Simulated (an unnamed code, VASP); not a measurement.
## Cross-check of SiSe2 between VASP and the unnamed code

Wanted: the spread between two codes on one cell, functional and k mesh. The cell is taken from a series of runs on this material, whose earlier steps may have relaxed, scaled, displaced or heated it; both programs get it as it stands.

Program: the unnamed code. Level of theory: plane waves, with VASP 6.6.1 beside it; PBE. Results are calculated unless marked as measured.

### Step 1. The starting structure

The cell holds 3 atoms: 1 Si and 2 Se. Its edges and angles: a = 3.402 Å, b = 3.427 Å, c = 30.460 Å, α = 90.0°, β = 90.0°, γ = 119.8°. Vacuum lies along c.

### Step 2. VASP: zone-centre phonons, PBE

Second derivatives magnify differences that forces hide, and they need a tight electronic threshold.

Lines of VASP's logs that name or quote its potential files are left out.

INCAR

```
SYSTEM = SiSe2
PREC = Accurate
ENCUT = 500
EDIFF = 1E-08
NELM = 120
ISMEAR = 1
SIGMA = 0.2
LREAL = .FALSE.
ALGO = Normal
GGA = PE
NBANDS = 14
LORBIT = 11
LWAVE = .FALSE.
LCHARG = .FALSE.
ISIF = 2
IBRION = 8
LASPH = .TRUE.
GGA_COMPAT = .FALSE.
NELMDL = -8
KPAR = 2
```

POSCAR

```
SiSe2
1.0
    3.4015545656      0.0000000000      0.0000000000
   -1.7007772828      2.9755885516      0.0000000000
    0.0000000000      0.0000000000     30.4600000000
Si Se
1 2
Direct
    0.3335435007      0.6670870014      0.3282994091
    0.6665615830      0.3331231660      0.3806768868
    0.6665615830      0.3331231660      0.2759219314
```

KPOINTS

```
Automatic mesh
0
Gamma
15 15 1
0 0 0
```

PAW data sets: Si and Se (PBE family, release 64).

Launch:

```console
$ mpirun -np 2 vasp_std
```

Numbers of over 12 decimals in the logs are rounded to 6 here.

The program printed:

```text
[banner, memory and clock lines left out]
running    2 mpi-ranks, on    1 nodes
 distrk:  each k-point on    1 cores,    2 groups
 distr:  one band on    1 cores,    1 groups

 POSCAR found type information on POSCAR SiSe
 POSCAR found :  2 types and       3 ions
 LDA part: xc-table for (Slater+PW92), standard interpolation
 POSCAR, INCAR and KPOINTS ok, starting setup
 FFT: planning ... GRIDC
 FFT: planning ... GRID_SOFT
 FFT: planning ... GRID
 WAVECAR not read
 entering main loop
       N       E                     dE             d eps       ncg     rms          rms(c)
DAV:   1     0.120310709994E+03    0.12031E+03   -0.45802E+03  1792   0.755E+02
DAV:   2     0.162409415596E+01   -0.11869E+03   -0.11066E+03  3112   0.134E+02
DAV:   3    -0.119970183068E+02   -0.13621E+02   -0.13307E+02  2432   0.592E+01
DAV:   4    -0.123541537460E+02   -0.35714E+00   -0.35501E+00  2390   0.114E+01
DAV:   5    -0.123607671203E+02   -0.66134E-02   -0.66100E-02  2366   0.157E+00
DAV:   6    -0.123609623668E+02   -0.19525E-03   -0.19524E-03  2496   0.286E-01
DAV:   7    -0.123609683628E+02   -0.59960E-05   -0.59962E-05  2494   0.450E-02
DAV:   8    -0.123609686592E+02   -0.29638E-06   -0.29597E-06  2648   0.906E-03    0.562E+00
DAV:   9    -0.122303076395E+02    0.13066E+00   -0.13366E-01  2188   0.201E+00    0.328E+00
DAV:  10    -0.122001657525E+02    0.30142E-01   -0.12171E-01  2368   0.199E+00    0.389E-01
DAV:  11    -0.121998441800E+02    0.32157E-03   -0.11175E-02  2236   0.636E-01    0.278E-01
DAV:  12    -0.121997207721E+02    0.12341E-03   -0.71922E-04  2594   0.174E-01    0.112E-01
DAV:  13    -0.121997271314E+02   -0.63593E-05   -0.19203E-04  2572   0.839E-02    0.397E-02
DAV:  14    -0.121997518160E+02   -0.24685E-04   -0.65517E-05  2452   0.461E-02    0.177E-02
[...]
DAV:  21    -0.121999496773E+02   -0.21641E-05   -0.39322E-08  2302   0.616E-04    0.335E-04
DAV:  22    -0.121999518391E+02   -0.21617E-05   -0.43312E-08  2230   0.683E-04    0.183E-04
DAV:  23    -0.121999522717E+02   -0.43266E-06   -0.15704E-09  1922   0.206E-04    0.171E-04
DAV:  24    -0.121999530369E+02   -0.76516E-06   -0.88096E-09  1988   0.285E-04    0.625E-05
DAV:  25    -0.121999531577E+02   -0.12082E-06    0.62910E-10  1748   0.934E-05    0.738E-05
DAV:  26    -0.121999532988E+02   -0.14106E-06    0.90896E-11  1640   0.962E-05    0.122E-05
DAV:  27    -0.121999533122E+02   -0.13441E-07    0.10272E-09  1784   0.394E-05    0.556E-06
DAV:  28    -0.121999533217E+02   -0.95154E-08    0.10980E-09  1478   0.243E-05
   1 F= -.12199953E+02 E0= -.12198979E+02  d E =-.292378E-02
 Linear response reoptimize wavefunctions to high precision
DAV:   1    -0.121999533243E+02   -0.26054E-08    0.11212E-09  1640   0.144E-05
DAV:   2    -0.121999533243E+02    0.28194E-10    0.11357E-09  1790   0.537E-06
DAV:   3    -0.121999533243E+02    0.12733E-10    0.11355E-09  1538   0.237E-06
 Linear response DOF=           6
 Linear response progress:
  Degree of freedom:   1/  6
       N       E                     dE             d eps       ncg     rms          rms(c)
RMM:   1    -0.158360639284E-01   -0.15836E-01    0.50974E-03  7429   0.797E-01
RMM:   2    -0.142560042265E-01    0.15801E-02   -0.98114E-04  5145   0.189E-01    0.692E-02
RMM:   3    -0.142331794495E-01    0.22825E-04   -0.38315E-05  5107   0.375E-02    0.407E-02
RMM:   4    -0.142269699964E-01    0.62095E-05   -0.23316E-05  5096   0.305E-02    0.441E-03
RMM:   5    -0.142068303951E-01    0.20140E-04   -0.84864E-07  5465   0.584E-03    0.165E-03
RMM:   6    -0.141977567021E-01    0.90737E-05   -0.48433E-08  5587   0.202E-03    0.567E-04
RMM:   7    -0.141984100017E-01   -0.65330E-06   -0.42571E-08  5496   0.719E-04    0.832E-05
RMM:   8    -0.141982825096E-01    0.12749E-06   -0.53266E-10  5751   0.128E-04    0.304E-05
RMM:   9    -0.141984051055E-01   -0.12260E-06   -0.35729E-09  5618   0.608E-05    0.616E-06
RMM:  10    -0.141983787817E-01    0.26324E-07    0.80444E-10  5885   0.117E-05    0.343E-06
RMM:  11    -0.141983787396E-01    0.42121E-10    0.14876E-12  5524   0.935E-06    0.621E-07
 first order change of Fermi-energy   0.45448E-04
 force on displaced ion       1 direction 1 :  -3.837  -0.001   0.000
 Linear response progress:
  Degree of freedom:   2/  6
       N       E                     dE             d eps       ncg     rms          rms(c)
RMM:   1    -0.160216337162E-01   -0.16022E-01    0.43448E-03  4195   0.798E-01
RMM:   2    -0.143412715794E-01    0.16804E-02   -0.10196E-03  2916   0.192E-01    0.694E-02
RMM:   3    -0.143198898836E-01    0.21382E-04   -0.38580E-05  2887   0.378E-02    0.408E-02
RMM:   4    -0.143142336522E-01    0.56562E-05   -0.21264E-05  2894   0.304E-02    0.446E-03
RMM:   5    -0.142941431757E-01    0.20090E-04   -0.90408E-07  3109   0.583E-03    0.168E-03
RMM:   6    -0.142847509607E-01    0.93922E-05   -0.14515E-07  3157   0.204E-03    0.570E-04
RMM:   7    -0.142853566957E-01   -0.60573E-06   -0.19520E-08  3121   0.717E-04    0.893E-05
RMM:   8    -0.142852636223E-01    0.93073E-07   -0.65644E-10  3280   0.132E-04    0.309E-05
RMM:   9    -0.142853917783E-01   -0.12816E-06    0.36796E-10  3181   0.606E-05    0.688E-06
RMM:  10    -0.142853618923E-01    0.29886E-07    0.29642E-10  3294   0.135E-05    0.394E-06
RMM:  11    -0.142853612754E-01    0.61690E-09    0.45556E-10  3152   0.128E-05    0.156E-06
 first order change of Fermi-energy  -0.15892E-01
 force on displaced ion       1 direction 2 :   0.000  -3.658   0.000
 Linear response progress:
  Degree of freedom:   3/  6
       N       E                     dE             d eps       ncg     rms          rms(c)
RMM:   1    -0.346176722652E-01   -0.34618E-01    0.78327E-02  4624   0.106E+00
RMM:   2    -0.331941389690E-01    0.14235E-02   -0.21406E-03  2976   0.313E-01    0.123E-01
RMM:   3    -0.328604418778E-01    0.33370E-03   -0.38353E-04  3250   0.765E-02    0.801E-02
RMM:   4    -0.326939038542E-01    0.16654E-03   -0.10537E-04  3019   0.478E-02    0.422E-02
RMM:   5    -0.326273832441E-01    0.66521E-04   -0.41767E-05  3176   0.342E-02    0.869E-03
RMM:   6    -0.326441338937E-01   -0.16751E-04   -0.15921E-06  3178   0.713E-03    0.388E-03
RMM:   7    -0.326598714246E-01   -0.15738E-04    0.42198E-07  3181   0.396E-03    0.499E-04
RMM:   8    -0.326592458498E-01    0.62557E-06    0.14728E-07  3259   0.941E-04    0.345E-04
RMM:   9    -0.326589167946E-01    0.32906E-06   -0.20436E-08  3322   0.748E-04    0.922E-05
RMM:  10    -0.326590483432E-01   -0.13155E-06   -0.21529E-09  3263   0.272E-04    0.618E-05
RMM:  11    -0.326591101312E-01   -0.61788E-07   -0.15536E-08  3352   0.315E-04    0.326E-05
RMM:  12    -0.326589977427E-01    0.11239E-06   -0.62355E-08  3428   0.111E-04    0.133E-05
RMM:  13    -0.326590132892E-01   -0.15546E-07   -0.42765E-08  3430   0.607E-05    0.138E-05
RMM:  14    -0.326590035829E-01    0.97062E-08   -0.27800E-08  3372   0.309E-05    0.103E-05
 first order change of Fermi-energy  -0.22918E-05
 force on displaced ion       1 direction 3 :   0.000  -0.000 -11.008
 Linear response progress:
  Degree of freedom:   4/  6
       N       E                     dE             d eps       ncg     rms          rms(c)
RMM:   1    -0.730917525500E-01   -0.73092E-01    0.49080E-02  7435   0.157E+00
RMM:   2    -0.731877367442E-01   -0.95984E-04   -0.24490E-03  5043   0.294E-01    0.961E-02
RMM:   3    -0.734572143849E-01   -0.26948E-03   -0.11656E-04  5237   0.610E-02    0.537E-02
RMM:   4    -0.738986026631E-01   -0.44139E-03   -0.61690E-05  5263   0.437E-02    0.690E-03
RMM:   5    -0.738802615264E-01    0.18341E-04   -0.27086E-06  5557   0.934E-03    0.240E-03
RMM:   6    -0.738794079430E-01    0.85358E-06   -0.72726E-08  5738   0.187E-03    0.110E-03
RMM:   7    -0.738873286843E-01   -0.79207E-05   -0.33242E-08  5283   0.892E-04    0.230E-04
RMM:   8    -0.738888726619E-01   -0.15440E-05   -0.35673E-09  5761   0.282E-04    0.630E-05
RMM:   9    -0.738889729556E-01   -0.10029E-06    0.70767E-10  5761   0.780E-05    0.292E-05
RMM:  10    -0.738888890823E-01    0.83873E-07    0.21476E-09  5590   0.586E-05    0.957E-06
RMM:  11    -0.738889840864E-01   -0.95004E-07   -0.29207E-09  5971   0.146E-05    0.386E-06
RMM:  12    -0.738890073345E-01   -0.23248E-07    0.68265E-09  5357   0.102E-05    0.463E-07
RMM:  13    -0.738890067746E-01    0.55986E-09    0.10928E-09  4511   0.404E-06    0.237E-07
 first order change of Fermi-energy  -0.86809E-04
 force on displaced ion       2 direction 1 :   0.561  -0.001   0.001
 Linear response progress:
  Degree of freedom:   5/  6
       N       E                     dE             d eps       ncg     rms          rms(c)
RMM:   1    -0.735676670732E-01   -0.73568E-01    0.48042E-02  4187   0.157E+00
RMM:   2    -0.734951173164E-01    0.72550E-04   -0.24853E-03  2853   0.298E-01    0.968E-02
RMM:   3    -0.737641381303E-01   -0.26902E-03   -0.11784E-04  2942   0.616E-02    0.540E-02
RMM:   4    -0.742057068447E-01   -0.44157E-03   -0.64015E-05  2986   0.439E-02    0.705E-03
RMM:   5    -0.741924181000E-01    0.13289E-04   -0.27558E-06  3196   0.881E-03    0.333E-03
RMM:   6    -0.741870037032E-01    0.54144E-05   -0.28486E-07  3180   0.272E-03    0.136E-03
RMM:   7    -0.741929529445E-01   -0.59492E-05    0.17072E-08  3235   0.944E-04    0.361E-04
RMM:   8    -0.741969537580E-01   -0.40008E-05   -0.95503E-09  3040   0.441E-04    0.846E-05
RMM:   9    -0.741972922396E-01   -0.33848E-06   -0.24103E-09  3292   0.155E-04    0.319E-05
RMM:  10    -0.741971830172E-01    0.10922E-06   -0.81547E-09  3299   0.547E-05    0.844E-06
RMM:  11    -0.741972660647E-01   -0.83047E-07   -0.25198E-08  3358   0.175E-05    0.415E-06
RMM:  12    -0.741972808576E-01   -0.14793E-07   -0.99125E-10  3269   0.132E-05    0.121E-06
RMM:  13    -0.741972881363E-01   -0.72787E-08   -0.23809E-09  3016   0.866E-06    0.908E-07
 first order change of Fermi-energy   0.78806E-02
 force on displaced ion       2 direction 2 :  -0.000   0.657   0.042
 Linear response progress:
  Degree of freedom:   6/  6
       N       E                     dE             d eps       ncg     rms          rms(c)
RMM:   1    -0.126597712086E+00   -0.12660E+00    0.60844E-02  3975   0.159E+00
RMM:   2    -0.124312069517E+00    0.22856E-02   -0.32367E-03  2911   0.337E-01    0.113E-01
RMM:   3    -0.124170235352E+00    0.14183E-03   -0.22212E-04  3193   0.774E-02    0.622E-02
RMM:   4    -0.124132461392E+00    0.37774E-04   -0.73843E-05  3092   0.390E-02    0.354E-02
RMM:   5    -0.124155581884E+00   -0.23120E-04   -0.19321E-05  3197   0.234E-02    0.758E-03
RMM:   6    -0.124171223944E+00   -0.15642E-04   -0.65153E-07  3219   0.456E-03    0.228E-03
RMM:   7    -0.124174781668E+00   -0.35577E-05   -0.19750E-07  3226   0.220E-03    0.671E-04
RMM:   8    -0.124176242538E+00   -0.14609E-05   -0.40996E-08  3232   0.907E-04    0.340E-04
RMM:   9    -0.124179306482E+00   -0.30639E-05   -0.64877E-08  3347   0.865E-04    0.183E-04
RMM:  10    -0.124182439727E+00   -0.31332E-05   -0.10001E-07  3285   0.818E-04    0.869E-05
RMM:  11    -0.124183090607E+00   -0.65088E-06    0.40805E-10  3479   0.348E-04    0.558E-05
RMM:  12    -0.124183256068E+00   -0.16546E-06    0.54822E-08  3502   0.244E-04    0.267E-05
RMM:  13    -0.124183324117E+00   -0.68049E-07    0.69550E-08  3479   0.147E-04    0.132E-05
RMM:  14    -0.124183363550E+00   -0.39433E-07    0.44113E-08  3510   0.837E-05    0.852E-06
RMM:  15    -0.124183415899E+00   -0.52349E-07    0.26907E-08  3534   0.691E-05    0.369E-06
RMM:  16    -0.124183432137E+00   -0.16238E-07    0.68242E-08  3393   0.242E-05    0.281E-06
RMM:  17    -0.124183434828E+00   -0.26909E-08   -0.12040E-08  3252   0.188E-05    0.142E-06
 first order change of Fermi-energy  -0.71894E-01
 force on displaced ion       2 direction 3 :   0.000   0.036  -9.351
 Linear response finished
```

From OUTCAR (step 2):

```text
ion  position               nearest neighbor table
   1  0.334  0.667  0.328-   3 2.53   3 2.53   2 2.53   2 2.53   3 2.54   2 2.54
   2  0.667  0.333  0.381-   1 2.53   1 2.53   1 2.54
   3  0.667  0.333  0.276-   1 2.53   1 2.53   1 2.54

  LATTYP: Found a base centered orthorhombic cell.
 ALAT       =     3.4015545656
 B/A-ratio  =     1.7495462702
 C/A-ratio  =     8.9547292018

 Subroutine GETGRP returns: Found  4 space group operations
 (whereof  2 operations were pure point group operations)

The static configuration has the point symmetry C_1h.
 The point group associated with its full space group is C_2v.

 Found     64 irreducible k-points:

   k-points           NKPTS =     64   k-points in BZ     NKDIM =     64   number of bands    NBANDS=     14

   dimension x,y,z NGX =    28 NGY =   28 NGZ =  224
   dimension x,y,z NGXF=    56 NGYF=   56 NGZF=  448

   ENCUT  =  500.0 eV  36.75 Ry    6.06 a.u.   6.20  6.25 55.54*2*pi/ulx,y,z

   NELECT =      16.0000    total number of electrons

 k-points in reciprocal lattice and weights: Automatic mesh
   0.00000000  0.00000000  0.00000000       0.004
   0.06666667 -0.00000000  0.00000000       0.018
   0.13333333  0.00000000  0.00000000       0.018
   0.20000000  0.00000000  0.00000000       0.018
   0.26666667  0.00000000  0.00000000       0.018
   0.33333333 -0.00000000  0.00000000       0.018
   0.40000000  0.00000000  0.00000000       0.018
   0.46666667  0.00000000  0.00000000       0.018
   0.00000000  0.06666667  0.00000000       0.009
[...]
0.00000000  0.46666667  0.00000000       0.009
   0.06666667  0.46666667  0.00000000       0.009

 average (electrostatic) potential at core
       1 -93.7892       2 -61.4774       3 -61.4774

  Total        0.5878351      0.1778273      0.0617680      0.0000000      0.0000000      0.0000000
  in kB        3.0548218      0.9241211      0.3209919      0.0000000      0.0000000      0.0000000
  external PRESSURE =       1.4333116 kB  Pullay stress =       0.0000000 kB

  energy-cutoff  :      500.00
  volume of cell :      308.30
      direct lattice vectors                 reciprocal lattice vectors
     3.401554566  0.000000000  0.000000000     0.293983231  0.168033984  0.000000000
    -1.700777283  2.975588552  0.000000000     0.000000000  0.336067969  0.000000000
     0.000000000  0.000000000 30.460000000     0.000000000  0.000000000  0.032829941

 POSITION                                       TOTAL-FORCE (eV/Angst)
 -----------------------------------------------------------------------------------
      0.00000      1.98498     10.00000        -0.000000      0.000501      0.000000
      1.70078      0.99124     11.59542         0.000000     -0.000251      0.020924
      1.70078      0.99124      8.40458         0.000000     -0.000251     -0.020924
 -----------------------------------------------------------------------------------
    total drift:                                0.000000     -0.000035     -0.000002

 Eigenvectors and eigenvalues of the dynamical matrix
 ----------------------------------------------------

   1 f  =   10.622022 THz    66.740133 2PiTHz  354.312516 cm-1    43.929133 meV
             X         Y         Z           dx          dy          dz
      0.000000  1.984976 10.000000    -0.000000   -0.000000    0.921437
      1.700777  0.991237 11.595418     0.000000    0.000756   -0.274730
      1.700777  0.991237  8.404582     0.000000   -0.000756   -0.274730

   2 f  =    6.397059 THz    40.193908 2PiTHz  213.382925 cm-1    26.456099 meV
             X         Y         Z           dx          dy          dz
      0.000000  1.984976 10.000000    -0.000000   -0.125739   -0.000000
      1.700777  0.991237 11.595418     0.000000    0.037657   -0.700483
      1.700777  0.991237  8.404582     0.000000    0.037657    0.700483

   3 f  =    6.271356 THz    39.404093 2PiTHz  209.189926 cm-1    25.936234 meV
             X         Y         Z           dx          dy          dz
      0.000000  1.984976 10.000000    -0.921362   -0.000000    0.000000
      1.700777  0.991237 11.595418     0.274857    0.000000    0.000000
      1.700777  0.991237  8.404582     0.274857    0.000000   -0.000000

   4 f  =    6.117553 THz    38.437717 2PiTHz  204.059592 cm-1    25.300154 meV
             X         Y         Z           dx          dy          dz
      0.000000  1.984976 10.000000     0.000000   -0.912786    0.000000
      1.700777  0.991237 11.595418    -0.000000    0.272190    0.096557
      1.700777  0.991237  8.404582    -0.000000    0.272190   -0.096557

   5 f/i=    0.000146 THz     0.000916 2PiTHz    0.004863 cm-1     0.000603 meV
             X         Y         Z           dx          dy          dz
      0.000000  1.984976 10.000000    -0.000000    0.000000    0.388527
      1.700777  0.991237 11.595418    -0.000000    0.000120    0.651554
      1.700777  0.991237  8.404582    -0.000000   -0.000120    0.651554

   6 f/i=    0.000893 THz     0.005612 2PiTHz    0.029796 cm-1     0.003694 meV
             X         Y         Z           dx          dy          dz
      0.000000  1.984976 10.000000     0.388706   -0.000000    0.000000
      1.700777  0.991237 11.595418     0.651501   -0.000000    0.000000
      1.700777  0.991237  8.404582     0.651501   -0.000000    0.000000

   7 f/i=    0.001349 THz     0.008476 2PiTHz    0.044999 cm-1     0.005579 meV
             X         Y         Z           dx          dy          dz
      0.000000  1.984976 10.000000    -0.000000   -0.388601    0.000000
      1.700777  0.991237 11.595418    -0.000000   -0.651532   -0.000148
      1.700777  0.991237  8.404582    -0.000000   -0.651532    0.000148

   8 f/i=    3.068269 THz    19.278501 2PiTHz  102.346429 cm-1    12.689334 meV
             X         Y         Z           dx          dy          dz
      0.000000  1.984976 10.000000    -0.000000   -0.000000   -0.000000
      1.700777  0.991237 11.595418     0.707107    0.000000   -0.000000
      1.700777  0.991237  8.404582    -0.707107   -0.000000   -0.000000

   9 f/i=    3.119168 THz    19.598308 2PiTHz  104.044233 cm-1    12.899835 meV
             X         Y         Z           dx          dy          dz
      0.000000  1.984976 10.000000     0.000000    0.000000   -0.001051
      1.700777  0.991237 11.595418    -0.000000    0.707106    0.000183
      1.700777  0.991237  8.404582     0.000000   -0.707106    0.000183

 ELASTIC MODULI CONTR FROM IONIC RELAXATION (kBar)
 Direction    XX          YY          ZZ          XY          YZ          ZX
 --------------------------------------------------------------------------------
 XX         -10.0123     -8.6269    -56.7871     -0.0000      0.0000     -0.0000
 YY          -8.6269     -9.0580    -55.5255      0.0000      0.0000     -0.0000
 ZZ         -56.7871    -55.5255   -348.8595     -0.0000      0.0000     -0.0000
 XY          -0.0000      0.0000     -0.0000     -0.0548     -0.0000      0.0000
 YZ           0.0000      0.0000      0.0000     -0.0000     -0.0009      0.0000
 ZX          -0.0000     -0.0000     -0.0000      0.0000      0.0000      0.0000
 --------------------------------------------------------------------------------
```

(Part 1 of 2 ends here.)

[Lines on the potential files, build, host, timing and source positions are cut from VASP's logs without a mark.]

[Logs are printed without paths, hosts, clocks, repeated set-up lines and the standing remarks that a program may print on its own settings, such as how far it seeks lower states.]

[Hosts, paths, dates, database ids (printed as entryN), source tags and the programs' standing remarks are cut or masked in the printed files.]

[VASP runs that did not converge can be left out without a line of their own.]
